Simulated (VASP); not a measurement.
Method: PBE GGA, VASP's PBE PAW potentials (set 64) (plane waves; VASP).

The input files of a VASP run:

**POSCAR**
```
Ni16
1
    4.9722995727     0.0000000000     0.0000000000
    0.0000000000     4.9722995727     0.0000000000
    0.0000000000     0.0000000000    19.2577982146
Ni
16
Direct
  0.2500000000   0.2500000000   0.3649260380
  0.7500000000   0.2500000000   0.3649260380
  0.2500000000   0.7500000000   0.3649260380
  0.7500000000   0.7500000000   0.3649260380
  0.0000000000   1.0000000000   0.4533340176
  0.5000000000   0.0000000000   0.4533340176
  0.0000000000   0.5000000000   0.4533340176
  0.5000000000   0.5000000000   0.4533340176
  0.2500000000   0.2500000000   0.5466659824
  0.7500000000   0.2500000000   0.5466659824
  0.2500000000   0.7500000000   0.5466659824
  0.7500000000   0.7500000000   0.5466659824
  0.0000000000   0.0000000000   0.6350739620
  0.5000000000   1.0000000000   0.6350739620
  0.0000000000   0.5000000000   0.6350739620
  0.5000000000   0.5000000000   0.6350739620
```

File KPOINTS:
```
Automatic mesh
0
Gamma
5 5 1
0 0 0
```

**INCAR**
```
! general
SYSTEM   =  Ni16
PREC     =  Normal
ENCUT    =  400   ! plane-wave cut-off (eV)
LREAL    =  .FALSE.
LASPH    =  .TRUE.

! electronic loop
EDIFF    =  1E-6   ! SCF stop (eV)
NELM     =  100   ! most electronic steps
NELMIN   =  4
ALGO     =  Normal   ! blocked Davidson
LMAXMIX  =  4

! smearing
ISMEAR   =  1   ! Methfessel-Paxton
SIGMA    =  0.1

! functional
GGA      =  PE   ! PBE

! spin
ISPIN    =  2   ! spin-polarised
MAGMOM   =  16*0.8

! output
LWAVE    =  .FALSE.
LCHARG   =  .FALSE.
LORBIT   =  11
LVHAR    =  .TRUE.

! other
LDIPOL   =  .TRUE.
IDIPOL   =  3
DIPOL    =  0.5 0.5 0.5
```

POTCAR, in this order: Ni (PBE.64 set). Program: vasp_std. Read from the step before: WAVECAR.

The run wrote:

File OUTCAR:
```
 ion  position               nearest neighbor table
   1  0.250  0.250  0.365-   5 2.45   6 2.45   7 2.45   8 2.45   2 2.49   3 2.49   3 2.49   2 2.49
  LATTYP: Found a simple tetragonal cell.
 ALAT       =     4.9722995727
 C/A-ratio  =     3.8730164852
 Subroutine PRICEL returns following result:
  LATTYP: Found a simple tetragonal cell.
 ALAT       =     2.4861497863
 C/A-ratio  =     7.7460329705
 Subroutine GETGRP returns: Found 16 space group operations
The static configuration has the point symmetry C_4v.
 The point group associated with its full space group is D_4h.
The dynamic configuration has the point symmetry C_4v.
The overall configuration has the point symmetry C_4v.
 Subroutine INISYM returns: Found 16 space group operations
 Subroutine IBZKPT returns following result:
 Found      6 irreducible k-points:

 Following reciprocal coordinates:
            Coordinates               Weight
  0.000000  0.000000  0.000000      1.000000
  0.200000  0.000000  0.000000      4.000000
  0.400000  0.000000  0.000000      4.000000
  0.200000  0.200000  0.000000      4.000000
  0.400000  0.200000  0.000000      8.000000
...
```

OSZICAR:
```
       N       E                     dE             d eps       ncg     rms          rms(c)
DAV:   1    -0.807067332101E+02   -0.80707E+02   -0.27728E-07  1488   0.136E-02    0.117E-02
DAV:   2    -0.807067638929E+02   -0.30683E-04   -0.21973E-05  2918   0.130E-01    0.102E-01
DAV:   3    -0.807067303094E+02    0.33584E-04   -0.16574E-05  2808   0.117E-01    0.309E-03
DAV:   4    -0.807067326125E+02   -0.23031E-05   -0.11549E-06  1736   0.668E-03    0.255E-03
DAV:   5    -0.807067327537E+02   -0.14124E-06   -0.19693E-07  1400   0.423E-03
   1 F= -.80706733E+02 E0= -.80707846E+02  d E =0.333865E-02  mag=    11.7999
```

File OUTCAR:
```
------------------------ aborting loop because EDIFF is reached ----------------------------------------
  FORCE on cell =-STRESS in cart. coord.  units (eV):
  Direction    XX          YY          ZZ          XY          YZ          ZX
  --------------------------------------------------------------------------------------
  Total       -6.5949774     -6.5949774     -1.0646083      0.0000000      0.0000000      0.0000000
  in kB      -22.1923192    -22.1923192     -3.5824424      0.0000000      0.0000000      0.0000000
  external PRESSURE =     -15.9890270 kB  Pullay stress =       0.0000000 kB
  volume of cell :      476.13
      direct lattice vectors                 reciprocal lattice vectors
     4.972299573  0.000000000  0.000000000     0.201114190  0.000000000  0.000000000
     0.000000000  4.972299573  0.000000000     0.000000000  0.201114190  0.000000000
     0.000000000  0.000000000 19.257798215     0.000000000  0.000000000  0.051927016
 POSITION                                       TOTAL-FORCE (eV/Angst)
 -----------------------------------------------------------------------------------
      1.24307      1.24307      7.02767        -0.000000     -0.000000      0.016616
      3.72922      1.24307      7.02767         0.000000      0.000000      0.016616
      1.24307      3.72922      7.02767        -0.000000      0.000000      0.016616
      3.72922      3.72922      7.02767         0.000000      0.000000      0.016616
      0.00000      0.00000      8.73022         0.000000      0.000000      0.026081
      2.48615      0.00000      8.73022        -0.000000     -0.000000      0.026081
      0.00000      2.48615      8.73022         0.000000      0.000000      0.026081
      2.48615      2.48615      8.73022        -0.000000      0.000000      0.026081
      1.24307      1.24307     10.52758         0.000000      0.000000     -0.026081
      3.72922      1.24307     10.52758         0.000000     -0.000000     -0.026081
      1.24307      3.72922     10.52758         0.000000      0.000000     -0.026081
      3.72922      3.72922     10.52758        -0.000000     -0.000000     -0.026081
      0.00000      0.00000     12.23013        -0.000000     -0.000000     -0.016616
      2.48615      0.00000     12.23013         0.000000     -0.000000     -0.016616
      0.00000      2.48615     12.23013        -0.000000      0.000000     -0.016616
      2.48615      2.48615     12.23013         0.000000     -0.000000     -0.016616
 -----------------------------------------------------------------------------------
    total drift:                                0.000000      0.000000      0.000000
  FREE ENERGIE OF THE ION-ELECTRON SYSTEM (eV)
  ---------------------------------------------------
  free  energy   TOTEN  =       -80.7067327537 eV

  energy  without entropy=      -80.7100714051  energy(sigma->0) =      -80.70784564

 total charge

# of ion       s       p       d       tot
------------------------------------------
    1        0.481   0.353   8.317   9.151
    2        0.481   0.353   8.317   9.151
    3        0.481   0.353   8.317   9.151
    4        0.481   0.353   8.317   9.151
    5        0.499   0.505   8.305   9.309
    6        0.499   0.505   8.305   9.309
    7        0.499   0.505   8.305   9.309
    8        0.499   0.505   8.305   9.309
    9        0.499   0.505   8.305   9.309
   10        0.499   0.505   8.305   9.309
   11        0.499   0.505   8.305   9.309
   12        0.499   0.505   8.305   9.309
   13        0.481   0.353   8.317   9.151
   14        0.481   0.353   8.317   9.151
   15        0.481   0.353   8.317   9.151
   16        0.481   0.353   8.317   9.151
--------------------------------------------------
tot          7.840   6.861 132.979 147.680

 magnetization (x)

# of ion       s       p       d       tot
------------------------------------------
    1       -0.001  -0.019   0.793   0.774
    2       -0.001  -0.019   0.793   0.774
    3       -0.001  -0.019   0.793   0.774
    4       -0.001  -0.019   0.793   0.774
    5       -0.006  -0.025   0.762   0.731
    6       -0.006  -0.025   0.762   0.731
    7       -0.006  -0.025   0.762   0.731
    8       -0.006  -0.025   0.762   0.731
    9       -0.006  -0.025   0.762   0.731
   10       -0.006  -0.025   0.762   0.731
   11       -0.006  -0.025   0.762   0.731
   12       -0.006  -0.025   0.762   0.731
   13       -0.001  -0.019   0.793   0.774
   14       -0.001  -0.019   0.793   0.774
   15       -0.001  -0.019   0.793   0.774
   16       -0.001  -0.019   0.793   0.774
--------------------------------------------------
tot         -0.054  -0.346  12.443  12.043
```
(Selected blocks of OUTCAR.)

The cell is a thin slab with vacuum, built from Ni (fcc): (100) face.
